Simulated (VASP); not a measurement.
# Vibrations of GaSb at several levels of theory, part 3 of 3

Aim: the vibrations of GaSb at the zone centre, at several levels of theory. The starting structure is a cell with measured lattice constants from the literature and the atomic positions of a computed structure of the Materials Project.

VASP 6.6.1.

Results so far: LDA T2 226.8 cm⁻¹; LDA at the measured cell T2 213.5 cm⁻¹; PBEsol T2 215.7 cm⁻¹; PBE T2 205.1 cm⁻¹; PBEsol + D3(BJ) T2 231.1 cm⁻¹; r2SCAN T2 226.7 cm⁻¹.

### 8. Modes with r2SCAN + rVV10

Level of this step: r2SCAN with rVV10; plane waves and PAW (Sb, Ga_d) (VASP).

rVV10 adds a nonlocal correlation energy for dispersion. The cell comes from a relaxation at this level, not shown (57.02 Å³).

Contents of INCAR:

```
SYSTEM = GaSb
PREC = Accurate
ENCUT = 450
EDIFF = 1E-08
NELM = 100
ISMEAR = 0
SIGMA = 0.03
LREAL = .FALSE.
ALGO = Normal
METAGGA = R2SCAN
LUSE_VDW = .TRUE.
IVDW_NL = 2
BPARAM = 11.95
CPARAM = 0.0093
LASPH = .TRUE.
NBANDS = 15
LORBIT = 11
LWAVE = .FALSE.
LCHARG = .FALSE.
KPAR = 8
IBRION = 6
NFREE = 2
POTIM = 0.015
NSW = 1
ISIF = 2
```

Contents of POSCAR:

```
GaSb
1.0
    0.0000000000      3.0549203374      3.0549203374
    3.0549203374      0.0000000000      3.0549203374
    3.0549203374      3.0549203374      0.0000000000
Sb Ga
1 1
Direct
    0.2500000000      0.2500000000      0.2500000000
    0.0000000000      0.0000000000      0.0000000000
```

Contents of KPOINTS:

```
Automatic mesh
0
Gamma
10 10 10
0 0 0
```

The projector-augmented-wave data sets are Sb and Ga_d (PBE family, release 64).

On the command line:

```
mpirun -np 8 vasp_std
```

Log:

```text
[banner, memory and clock lines left out]
running    8 mpi-ranks, on    1 nodes
[...]
[... a notice as in an earlier step ...]

|                                                                             |
|               ----> ADVICE to this user running VASP <----                  |
|                                                                             |
|     You have switched on vdW-DFT.                                           |
|     This routine was written and supplied by Jiri Klimes. We recommend      |
|     that you carefully read and cite the following publications:            |
|       J. Klimes, D.R. Bowler, A. Michelides                                 |
|          J. Phys.: Cond Matt. 22 022201 (2010)                              |
|       J. Klimes, D.R. Bowler, A. Michelides                                 |
|          Phys. Rev. B. 83, 195131 (2011)                                    |
|     and references therein.                                                 |
[...]
Total rVV10 correction in eV:      0.6191436    23.6219133
Total rVV10 correction in eV:      0.6191436    23.6219133
Total rVV10 correction in eV:      0.6191436    23.6219133
Total rVV10 correction in eV:      0.6191436    23.6219133
Total rVV10 correction in eV:      0.6191436    23.6219133
Total rVV10 correction in eV:      0.6191436    23.6219133
Total rVV10 correction in eV:      0.6191435    23.6219133
Total rVV10 correction in eV:      0.6191435    23.6219133
Total rVV10 correction in eV:      0.6191435    23.6219133
Total rVV10 correction in eV:      0.6191435    23.6219133
Total rVV10 correction in eV:      0.6191435    23.6219133
Total rVV10 correction in eV:      0.6191435    23.6219133
Total rVV10 correction in eV:      0.6191435    23.6219133
Total rVV10 correction in eV:      0.6191435    23.6219133
   1 F= -.36982993E+02 E0= -.36982993E+02  d E =-.103657E-15
[... from here on, the cycles between the ionic steps are left out ...]
   2 F= -.36982040E+02 E0= -.36982040E+02  d E =-.108246E-10
   3 F= -.36982041E+02 E0= -.36982041E+02  d E =-.109180E-10
   4 F= -.36981984E+02 E0= -.36981984E+02  d E =-.109056E-10
   5 F= -.36981981E+02 E0= -.36981981E+02  d E =-.108380E-10
 Finite differences progress:
  Degree of freedom:   2/  2
  Displacement:        2/  2
  Total:               4/  4
```

Elapsed: 4.8 min, on 8 MPI ranks of AMD EPYC 7R43, shared host; peak memory 3 GiB.

OUTCAR, selected parts (step 8):

```text
  Total       -0.0011994      0.0060498      0.0060498      0.0000000     -0.1077980      0.0000000
  in kB       -0.0337022      0.1699902      0.1699902      0.0000000     -3.0289476      0.0000000
  external PRESSURE =       0.1020927 kB  Pullay stress =       0.0000000 kB

 POSITION                                       TOTAL-FORCE (eV/Angst)
 -----------------------------------------------------------------------------------
      1.52746      1.52746      1.52746        -0.130049      0.000000      0.000000
     -0.01500      0.00000      0.00000         0.130049      0.000000      0.000000
 -----------------------------------------------------------------------------------
    total drift:                                0.006672     -0.000014     -0.000012

  FREE ENERGIE OF THE ION-ELECTRON SYSTEM (eV)
  ---------------------------------------------------
  free  energy   TOTEN  =       -36.9819809830 eV

  energy  without entropy=      -36.9819809830  energy(sigma->0) =      -36.98198098

[... 1 part as in an earlier step ...]

[... 2 further parts left out ...]
[key lines of the parts left out:]
E-fermi :   4.8768
```

With r2SCAN + rVV10 the mode is T2 229.5 cm⁻¹, +2.7 cm⁻¹ from LDA.

### 9. Modes with AM05

AM05 is built from the electron gas and the surface model, and does well on lattice constants. The cell comes from a relaxation at this level, not shown (57.49 Å³).

Contents of INCAR:

```
SYSTEM = GaSb
PREC = Accurate
ENCUT = 450
EDIFF = 1E-08
NELM = 100
ISMEAR = 0
SIGMA = 0.03
LREAL = .FALSE.
ALGO = Normal
GGA = AM
NBANDS = 15
LORBIT = 11
LWAVE = .FALSE.
LCHARG = .FALSE.
KPAR = 8
IBRION = 8
LEPSILON = .TRUE.
LPEAD = .TRUE.
ISIF = 2
```

Contents of POSCAR:

```
GaSb
1.0
    0.0000000000      3.0633079165      3.0633079165
    3.0633079165      0.0000000000      3.0633079165
    3.0633079165      3.0633079165      0.0000000000
Sb Ga
1 1
Direct
    0.2500000000      0.2500000000      0.2500000000
    0.0000000000      0.0000000000      0.0000000000
```

KPOINTS is that of step 8.

On the command line:

```
mpirun -np 8 vasp_std
```

Log:

```text
[... set-up lines as in an earlier step ...]
 entering main loop
       N       E                     dE             d eps       ncg     rms          rms(c)
DAV:   1     0.744351223460E+02    0.74435E+02   -0.81287E+03  1450   0.135E+03
DAV:   2    -0.232923994308E+01   -0.76764E+02   -0.74286E+02  1592   0.273E+02
DAV:   3    -0.763081600774E+01   -0.53016E+01   -0.52893E+01  1746   0.626E+01
DAV:   4    -0.771822529870E+01   -0.87409E-01   -0.87399E-01  1742   0.910E+00
[...]
DAV:  13    -0.764363765072E+01   -0.69757E-07   -0.13572E-07  1667   0.252E-03    0.318E-04
DAV:  14    -0.764363772881E+01   -0.78088E-07   -0.45708E-08  1725   0.114E-03    0.487E-05
DAV:  15    -0.764363773103E+01   -0.22246E-08   -0.87655E-10  1328   0.218E-04
   1 F= -.76436377E+01 E0= -.76436111E+01  d E =-.531907E-04
 Linear response reoptimize wavefunctions to high precision
DAV:   1    -0.764363772491E+01    0.61218E-08   -0.31639E-10  1419   0.124E-04
DAV:   2    -0.764363772492E+01   -0.11823E-10   -0.46055E-11   915   0.515E-05
 Linear response to external field (no local field effect), progress :
[...]
RMM:  11    -0.258781921588E-01    0.67643E-08    0.98462E-11 10717   0.340E-05    0.518E-06
 first order change of Fermi-energy   0.24765E-03
 force on displaced ion       1 direction 1 :  -7.406   0.000   0.000
 Born effective charge ion    1 direction 1 :   5.776   0.000   0.000
 Linear response progress:
  Degree of freedom:   2/  2
       N       E                     dE             d eps       ncg     rms          rms(c)
RMM:   1    -0.166065214110E+00   -0.16607E+00    0.64552E-02  6384   0.800E+00
RMM:   2    -0.164937051235E+00    0.11282E-02   -0.26856E-02  9578   0.132E+00    0.396E-02
RMM:   3    -0.165010402141E+00   -0.73351E-04   -0.30056E-03  9954   0.406E-01    0.272E-02
RMM:   4    -0.164931457685E+00    0.78944E-04   -0.15590E-03 10772   0.184E-01    0.114E-02
[...]
RMM:  13    -0.164909882282E+00   -0.92266E-07    0.24531E-07 10473   0.152E-04    0.194E-06
RMM:  14    -0.164909906569E+00   -0.24287E-07   -0.34163E-08 10608   0.929E-05    0.243E-06
RMM:  15    -0.164909915699E+00   -0.91292E-08    0.45295E-08 10838   0.622E-05    0.524E-07
 first order change of Fermi-energy   0.92658E-05
 force on displaced ion       2 direction 1 :  -7.420   0.000   0.000
 Born effective charge ion    2 direction 1 :   4.587   0.000   0.000
 Born effective charges drift removed
 Linear response finished
```

Run time: 88 s. Hardware: 8 MPI ranks; peak memory 3.9 GiB.

From OUTCAR (step 9):

```text
  Total       -0.0003686     -0.0003686     -0.0003686     -0.0000000     -0.0000000     -0.0000000
  in kB       -0.0102724     -0.0102724     -0.0102724     -0.0000000     -0.0000000     -0.0000000
  external PRESSURE =      -0.0102724 kB  Pullay stress =       0.0000000 kB

 POSITION                                       TOTAL-FORCE (eV/Angst)
 -----------------------------------------------------------------------------------
      1.53165      1.53165      1.53165        -0.000000     -0.000000     -0.000000
      0.00000      0.00000      0.00000         0.000000      0.000000      0.000000
 -----------------------------------------------------------------------------------
    total drift:                                0.000001      0.000001      0.000001

 MACROSCOPIC STATIC DIELECTRIC TENSOR IONIC CONTRIBUTION
 ------------------------------------------------------
           0.149990    -0.000000    -0.000000
          -0.000000     0.149990     0.000000
          -0.000000     0.000000     0.149990
 ------------------------------------------------------

[... 2 parts as in an earlier step ...]

[... 1 further part left out ...]
```

The dielectric tensor of 1.00 in OUTCAR stands for a response that wasn't computed and is no result; nor are the Born charges and the ionic part that rest on it.

With AM05 the mode is T2 213.3 cm⁻¹, -13.5 cm⁻¹ from LDA.

### 10. Comparison

```
                     run     T2                method  core minutes
                     LDA  226.8   perturbation theory           9.6
LDA at the measured cell  213.5   perturbation theory          10.3
                  PBEsol  215.7   perturbation theory          11.1
                     PBE  205.1   perturbation theory          10.1
         PBEsol + D3(BJ)  231.1  finite displacements           5.2
                  r2SCAN  226.7  finite displacements          25.1
          r2SCAN + rVV10  229.5  finite displacements          38.5
                    AM05  213.3   perturbation theory          11.7
```

Modes are in cm⁻¹, degenerate ones as one, matched between runs by symmetry and order. A number in brackets counts the listed modes of one symmetry from the lowest. The symmetry labels come from an automatic analysis and can be wrong where levels nearly coincide. Core minutes are wall time times ranks of the run shown, on a shared host.

### 11. Summary of results

* T2, LDA: 226.8 cm⁻¹
* T2, LDA at the measured cell: 213.5 cm⁻¹
* T2, PBEsol: 215.7 cm⁻¹
* T2, PBE: 205.1 cm⁻¹
* T2, PBEsol + D3(BJ): 231.1 cm⁻¹
* T2, r2SCAN: 226.7 cm⁻¹
* T2, r2SCAN + rVV10: 229.5 cm⁻¹
* T2, AM05: 213.3 cm⁻¹

Among the runs matched mode by mode, on the cells relaxed at each level, the T2 mode of GaSb lies between 205 cm⁻¹ (PBE) and 231 cm⁻¹ (PBEsol + D3(BJ)). Taking the measured cell, +2.1 % in volume, instead of the one relaxed with LDA moves T2 by -13.3 cm⁻¹. Some levels use perturbation theory and the others finite displacements, so their times can't be compared. LASPH is on in some of these runs and off in others, which adds a little to the differences. The dielectric constants and Born charges in the logs aren't compared here; at a small gap they can be far off, and in a run without a gap they mean nothing. The runs with LDA at the measured cell, PBEsol, PBE and AM05 have no gap or one under 0.08 eV; such runs hang more on mesh and smearing. The frequencies are harmonic, and the splitting of polar modes by their long-range field is left out. Further runs on this material are not shown.

[Lines on the potential files, build, host, timing and source positions are cut from VASP's logs without a mark.]

[Logs are printed without paths, hosts, clocks, repeated set-up lines and the standing remarks that a program may print on its own settings, such as how far it seeks lower states.]

[Hosts, paths, dates, database ids (printed as entryN), source tags and the programs' standing remarks are cut or masked in the printed files.]
